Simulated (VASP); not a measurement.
VASP runs on CaCd$_{3}$O$_{4}$ (space group Cmmm) share one base input (LDA (Ceperley-Alder, Perdew-Zunger), plane waves, VASP's LDA PAW potentials (set 64)) and change the settings named in each case.

INCAR:
```
SYSTEM = CaCd3O4
PREC = Accurate
ENCUT = 400
EDIFF = 1E-6
NELM = 100
ALGO = Normal
LREAL = .FALSE.
LASPH = .TRUE.
ISMEAR = 0
SIGMA = 0.136
LMAXMIX = 4
LWAVE = .FALSE.
LCHARG = .FALSE.
ISIF = 2
```

File KPOINTS:
```
Automatic mesh
0
Gamma
4 4 7
0 0 0
```

File POSCAR:
```
CaCd3O4
1
    3.3336500000    -4.7338900000     0.0000000000
    3.3336500000     4.7338900000     0.0000000000
    0.0000000000     0.0000000000     3.3704800000
Ca Cd O
1 3 4
Direct
  0.5000000000   0.5000000000   0.0000000000
  0.0000000000   0.5000000000   0.5000000000
  0.5000000000   0.0000000000   0.5000000000
  0.0000000000   0.0000000000   0.0000000000
  0.2494400000   0.7505600000   0.0000000000
  0.7505600000   0.2494400000   0.0000000000
  0.7485300000   0.7485300000   0.5000000000
  0.2514700000   0.2514700000   0.5000000000
```

POTCAR, in this order: Ca_sv Cd O (LDA.64 set). Program: vasp_std.

```tsv
change	E (eV/atom)	P (GPa)	−TS (eV)
base run	-5.2907	-10.60	-0.0019
GGA = PS, POTCAR Ca_sv Cd O (PBE.64 set)	-4.8841	-5.96	-0.0020
GGA_COMPAT = .FALSE., LNONCOLLINEAR = .TRUE., LSORBIT = .TRUE., MAGMOM = 0.0 0.0 0.0 0.0 0.0 0.0 0.0 0.0 0.0 0.0 0.0 0.0 0.0 0.0 0.0 0.0 0.0 0.0 0.0 0.0 0.0 0.0 0.0 0.0, program vasp_ncl	-5.3011	-10.62	-0.0019
KPOINTS 3×3×4 Γ-centred mesh	-5.2883	-10.55	-0.0054
```
 Energies of different potentials or functionals have different zeros.

The structure comes from a computed database's CaCd3O4 entry (Cmmm); how it stands against other phases isn't given here. The cell was not relaxed at this level.
